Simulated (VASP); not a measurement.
These are vdW-DF-cx, VASP's PBE PAW potentials (set 64) (plane waves; VASP) values and carry that method's errors.

VASP ran on this input.

### KPOINTS
```
k-points along high-symmetry lines
10
Line-mode
Reciprocal
  0.000000   0.000000   0.000000 ! GAMMA
  0.000000   0.500000   0.000000 ! M

  0.000000   0.500000   0.000000 ! M
 -0.333333   0.666667   0.000000 ! K

 -0.333333   0.666667   0.000000 ! K
  0.000000   0.000000   0.000000 ! GAMMA

  0.000000   0.000000   0.000000 ! GAMMA
  0.000000   0.000000   0.500000 ! A

  0.000000   0.000000   0.500000 ! A
  0.000000   0.500000   0.500000 ! L

  0.000000   0.500000   0.500000 ! L
 -0.333333   0.666667   0.500000 ! H

 -0.333333   0.666667   0.500000 ! H
  0.000000   0.000000   0.500000 ! A

  0.000000   0.500000   0.500000 ! L
  0.000000   0.500000   0.000000 ! M

 -0.333333   0.666667   0.500000 ! H
 -0.333333   0.666667   0.000000 ! K
```

**POSCAR**
```
Gd
11.2501880
  0.1585306273  -0.2745830829   0.0000000000
  0.1585306273   0.2745830829   0.0000000000
  0.0000000000   0.0000000000   0.4999999948
Gd
2
Direct
  0.3333330000   0.6666670000   0.2500000000
  0.6666670000   0.3333330000   0.7500000000
```

INCAR:
```
LASPH  =  .TRUE.   ! aspherical one-centre terms
ICHARG  =  11   ! fixed density
ALGO  =  Normal
LWAVE  =  .FALSE.
GGA  =  CX
SIGMA  =  0.05   ! width (eV)
ENCUT  =  520   ! plane-wave cut-off (eV)
NELM  =  100
LORBIT  =  11   ! lm-projected
LUSE_VDW  =  .TRUE.
ISMEAR  =  0
AGGAC  =  0.0
EDIFF  =  1E-7   ! SCF stop (eV)
LMAXMIX  =  6   ! l cut-off of mixed one-centre charges
LCHARG  =  .FALSE.
SYSTEM  =  Gd
LREAL  =  .FALSE.   ! projection in real space or not
PREC  =  Accurate
```

POTCAR, in this order: Gd_3 (PBE.64 set). Program: vasp_std. Read from the step before: CHGCAR.

Output of the run:

OSZICAR:
```
       N       E                     dE             d eps       ncg     rms          rms(c)
DAV:   1     0.446112600851E+02    0.44611E+02   -0.90051E+03  2340   0.123E+03
DAV:   2    -0.300593537019E+01   -0.47617E+02   -0.46291E+02  2590   0.238E+02
DAV:   3    -0.483738590495E+01   -0.18315E+01   -0.17089E+01  3094   0.282E+01
DAV:   4    -0.487650619097E+01   -0.39120E-01   -0.38277E-01  2860   0.394E+00
DAV:   5    -0.487755732331E+01   -0.10511E-02   -0.10508E-02  3474   0.498E-01
DAV:   6    -0.487757000891E+01   -0.12686E-04   -0.12685E-04  3073   0.457E-02
DAV:   7    -0.487757041391E+01   -0.40500E-06   -0.40549E-06  3415   0.618E-03
DAV:   8    -0.487757042832E+01   -0.14408E-07   -0.14113E-07  2273   0.735E-04
   1 F= -.48775704E+01 E0= -.48758239E+01  d E =-.349305E-02
```

**OUTCAR**
```
 val. band max:        3.4798015961   @ k =  -0.1111   0.5556   0.5000

 cond. band min:       3.4841588138   @ k =   0.0000   0.3333   0.5000



 k-point     1 :       0.0000    0.0000    0.0000
  band No.  band energies     occupation
      1     -18.8051      2.00000
      2     -18.0182      2.00000
      3     -18.0182      2.00000
      4     -17.8764      2.00000
      5     -17.8764      2.00000
      6     -17.8281      2.00000
      7      -1.3810      2.00000
      8       1.2486      2.00000
      9       5.1617      0.00000
     10       5.1617      0.00000
     11       5.1935      0.00000
     12       5.4756      0.00000
     13       5.8968      0.00000

 k-point     2 :       0.0000    0.0556    0.0000
  band No.  band energies     occupation
      1     -18.7961      2.00000
      2     -18.0378      2.00000
      3     -18.0248      2.00000
      4     -17.8973      2.00000
      5     -17.8788      2.00000
      6     -17.8322      2.00000
      7      -1.3002      2.00000
      8       1.3263      2.00000
      9       4.9269      0.00000
     10       5.0594      0.00000
     11       5.2377      0.00000
     12       5.6563      0.00000
     13       5.8087      0.00000

 k-point     3 :       0.0000    0.1111    0.0000
  band No.  band energies     occupation
      1     -18.7698      2.00000
      2     -18.0943      2.00000
      3     -18.0434      2.00000
      4     -17.9565      2.00000
      5     -17.8860      2.00000
      6     -17.8447      2.00000
      7      -1.0643      2.00000
      8       1.5473      2.00000
      9       4.5402      0.00000
     10       4.6972      0.00000
     11       5.4642      0.00000
     12       5.5584      0.00000
     13       5.9482      0.00000

 k-point     4 :       0.0000    0.1667    0.0000
  band No.  band energies     occupation
      1     -18.7275      2.00000
      2     -18.1807      2.00000
      3     -18.0711      2.00000
      4     -18.0445      2.00000
...
```

The 4f electrons are frozen in the core of the lanthanide potential, so the 4f levels and their magnetism are missing, and the run is not spin-polarised, though Gd is a ferromagnet at low temperature. Gd is a metal: the two band edges printed at the top are the highest filled and lowest empty levels on the path, not the edges of a gap. The density is held fixed in this step, so its total energy and stress have no physical meaning.

The compound is Gd in the hcp structure. It was relaxed first, which changed the volume by -6 %.
